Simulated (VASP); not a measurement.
Calculation: PBE GGA, VASP's PBE PAW potentials (set 64) (plane waves; VASP).

Input for VASP

**KPOINTS**
```
Regular mesh
0
gamma
 6 6 6
```

POSCAR:
```
Na2S
4.6307590
  0.0000000000   0.7071067752   0.7071067752
  0.7071067752   0.0000000000   0.7071067752
  0.7071067752   0.7071067752   0.0000000000
Na S
2 1
direct
  0.2500000000   0.2500000000   0.2500000000
  0.7500000000   0.7500000000   0.7500000000
  0.0000000000   0.0000000000   1.0000000000
```

INCAR:
```
# general
SYSTEM  =  Na2S
PREC    =  Accurate
ENCUT   =  480
LREAL   =  F
LASPH   =  T

# electronic loop
EDIFF   =  1E-7
NELM    =  100
ALGO    =  Normal

# smearing
ISMEAR  =  0
SIGMA   =  0.05

# functional
GGA     =  PE

# ions
ISIF    =  2

# output
LWAVE   =  F
LCHARG  =  F
```

POTCAR, in this order: Na_pv S (PBE.64 set). Program: vasp_std.

Output

OSZICAR:
```
       N       E                     dE             d eps       ncg     rms          rms(c)
DAV:   1     0.138373646002E+03    0.13837E+03   -0.10385E+04   448   0.140E+03
DAV:   2     0.770157280242E+00   -0.13760E+03   -0.13560E+03   472   0.349E+02
DAV:   3    -0.105728725981E+02   -0.11343E+02   -0.11296E+02   564   0.987E+01
DAV:   4    -0.108224081271E+02   -0.24954E+00   -0.24920E+00   514   0.150E+01
DAV:   5    -0.108266706655E+02   -0.42625E-02   -0.42624E-02   604   0.206E+00    0.370E+00
DAV:   6    -0.100170428427E+02    0.80963E+00   -0.17965E+00   512   0.664E+00    0.298E+00
DAV:   7    -0.996445050668E+01    0.52592E-01   -0.23847E-01   510   0.246E+00    0.194E+00
DAV:   8    -0.997338357497E+01   -0.89331E-02   -0.17699E-02   454   0.127E+00    0.564E-01
DAV:   9    -0.997341532630E+01   -0.31751E-04   -0.72756E-04   586   0.232E-01    0.376E-01
DAV:  10    -0.997516568604E+01   -0.17504E-02   -0.29883E-03   448   0.339E-01    0.984E-02
DAV:  11    -0.997521989036E+01   -0.54204E-04   -0.12433E-04   514   0.108E-01    0.147E-02
DAV:  12    -0.997523684341E+01   -0.16953E-04   -0.40831E-05   448   0.330E-02    0.100E-02
DAV:  13    -0.997523680565E+01    0.37754E-07   -0.45747E-06   568   0.109E-02    0.320E-03
DAV:  14    -0.997523675859E+01    0.47061E-07   -0.25151E-07   464   0.608E-03
   1 F= -.99752368E+01 E0= -.99752368E+01  d E =-.116525E-10
```

OUTCAR:
```
------------------------ aborting loop because EDIFF is reached ----------------------------------------
  FORCE on cell =-STRESS in cart. coord.  units (eV):
  Direction    XX          YY          ZZ          XY          YZ          ZX
  --------------------------------------------------------------------------------------
  Total        0.0980413      0.0980413      0.0980413      0.0000000      0.0000000     -0.0000000
  in kB        2.2370625      2.2370625      2.2370625      0.0000000      0.0000000     -0.0000000
  external PRESSURE =       2.2370625 kB  Pullay stress =       0.0000000 kB
  volume of cell :       70.22
      direct lattice vectors                 reciprocal lattice vectors
     0.000000000  3.274441063  3.274441063    -0.152697816  0.152697816  0.152697816
     3.274441063  0.000000000  3.274441063     0.152697816 -0.152697816  0.152697816
     3.274441063  3.274441063  0.000000000     0.152697816  0.152697816 -0.152697816
 POSITION                                       TOTAL-FORCE (eV/Angst)
 -----------------------------------------------------------------------------------
      1.63722      1.63722      1.63722        -0.000000     -0.000000     -0.000000
      4.91166      4.91166      4.91166         0.000000      0.000000      0.000000
      0.00000      0.00000      0.00000        -0.000000      0.000000     -0.000000
 -----------------------------------------------------------------------------------
    total drift:                                0.000000      0.000000      0.000000
  FREE ENERGIE OF THE ION-ELECTRON SYSTEM (eV)
  ---------------------------------------------------
  free  energy   TOTEN  =        -9.9752367586 eV

  energy  without entropy=       -9.9752367586  energy(sigma->0) =       -9.97523676
```
(Selected blocks of OUTCAR.)

The compound is Na2S in the antifluorite structure. It was relaxed first.
